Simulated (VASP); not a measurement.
Computed with vdW-DF2, VASP's PBE PAW potentials (set 64) (plane waves; VASP).

VASP input:

**KPOINTS**
```
Automatic mesh
0
Gamma
6 6 6
0 0 0
```

**POSCAR**
```
Mg2Si
1.0
  0.0000000000   3.1606069701   3.1606069701
  3.1606069701   0.0000000000   3.1606069701
  3.1606069701   3.1606069701   0.0000000000
Mg Si
2 1
Cartesian
  1.5803034850   1.5803034850   1.5803034850
  4.7409104551   4.7409104551   4.7409104551
  6.3212139402   3.1606069701   3.1606069701
```

INCAR:
```
SYSTEM=Mg2Si
PREC=Accurate; ENCUT=520; LREAL=.False.
LASPH=.True.
EDIFF=1E-6; NELM=100; ALGO=Normal
ISMEAR=0; SIGMA=0.05
GGA=ML; LUSE_VDW=.True.; AGGAC=0.0
ZAB_VDW=-1.8867
IBRION=2; NSW=60; ISIF=3
EDIFFG=-0.02
LWAVE=.False.; LCHARG=.False.
```

POTCAR, in this order: Mg Si (PBE.64 set). Program: vasp_std.

Energy and stress use the plane-wave basis of the starting cell.

Question: Estimate the energy per atom (σ→0), volume per atom, band gap (on the k-mesh).

Answer: 
| Quantity | Value |
|---|---|
| energy per atom (σ→0) | -118.3 kJ/mol of atoms |
| band gap (on the k-mesh) | 0.34 eV |
| volume per atom | 21.83 Å³/atom |

**OSZICAR**
```
...
       N       E                     dE             d eps       ncg     rms          rms(c)
DAV:   1    -0.368623533756E+01   -0.20515E-01   -0.22836E-01   320   0.265E+00    0.371E-01
DAV:   2    -0.368009823714E+01    0.61371E-02   -0.18680E-02   304   0.669E-01    0.190E-01
DAV:   3    -0.367913454420E+01    0.96369E-03   -0.64209E-03   312   0.369E-01    0.463E-02
DAV:   4    -0.367909799122E+01    0.36553E-04   -0.25303E-04   296   0.126E-01    0.224E-02
DAV:   5    -0.367909749879E+01    0.49243E-06   -0.48715E-05   288   0.633E-02    0.757E-03
DAV:   6    -0.367909735985E+01    0.13893E-06   -0.68773E-07   264   0.722E-03
   2 F= -.36790974E+01 E0= -.36790974E+01  d E =-.133781E-01
```

The compound is Mg2Si in the antifluorite structure. This run relaxes it. Symmetry was kept, so distortions that lower it aren't found.
